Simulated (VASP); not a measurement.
Method: r2SCAN meta-GGA, VASP's PBE PAW potentials (set 64) (plane waves; VASP).

VASP ran on this input.

**INCAR**
```
! general
SYSTEM =InN
PREC   =Accurate
ENCUT  =520
LREAL  =F   ! projection in real space or not
LASPH  =T   ! aspherical one-centre terms

! electronic loop
EDIFF  =1E-6
NELM   =100   ! most electronic steps
ALGO   =Normal
LMAXMIX=4
LMIXTAU=T

! smearing
ISMEAR =0   ! Gaussian
SIGMA  =0.05

! functional
METAGGA=R2SCAN

! ions
IBRION =2   ! conjugate gradients
NSW    =60   ! most ionic steps
ISIF   =3   ! ions, shape and volume
EDIFFG =-0.01   ! ionic stop

! output
LWAVE  =F
LCHARG =F
```

### POSCAR
```
InN
1.0
  0.0000000000   2.4900000000   2.4900000000
  2.4900000000   0.0000000000   2.4900000000
  2.4900000000   2.4900000000   0.0000000000
In N
1 1
direct
  0.0000000000   0.0000000000   0.0000000000
  0.2500000000   0.2500000000   0.2500000000
```

File KPOINTS:
```
Regular mesh
0
gamma
 8 8 8
0 0 0
```

POTCAR, in this order: In_d N (PBE.64 set). Program: vasp_std.

Question: What will the output report for the number of irreducible k-points (NKPTS), largest plane-wave count, number of space-group operations, FFT grid (NGX, NGY, NGZ)?

Answer: 
```
Item                                          Result
--------------------------------------  ------------
number of irreducible k-points (NKPTS)            29
largest plane-wave count                         869
number of space-group operations                  24
FFT grid (NGX, NGY, NGZ)                28 × 28 × 28
```

The compound is InN in the zinc blende structure, a metastable form; wurtzite is the usual one. This run relaxes it. Symmetry was kept, so distortions that lower it aren't found.
